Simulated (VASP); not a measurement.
Given:

```xyz
2
Lattice="2.9003 0.0000 0.0000 0.0000 2.8068 0.0000 0.0000 0.0000 2.9057" Properties=species:S:1:pos:R:3 pbc="T T T"
Ga     1.4502     1.4034     1.4529
Co     0.0450     0.0000     0.0000
```

These are PBE GGA, VASP's PBE PAW potentials (set 64) (plane waves; VASP 6.6.1) values and carry that method's errors. Settings: 400 eV cut-off, 11×12×11 Γ-centred mesh, first-order Methfessel-Paxton smearing of 0.10 eV, potentials Ga_d Co.

**Question.** Predict the energy per atom (σ→0), pressure, largest force, band gap (on the k-mesh) with the smallest direct gap where there is one.

**Answer.** 
The band gap (on the k-mesh) is none (metal, semimetal or under 0.01 eV) and the energy per atom (σ→0) is -5.231 eV/atom. The pressure is 1.88 GPa and the largest force is 0.00571 Ha/bohr.

Only differences to runs with the same potentials and settings are physical.

The compound is CoGa in the CsCl type structure. The cell was not relaxed at this level, atoms are displaced from their ideal sites. The run is not spin-polarised, so no magnetic state was tried.
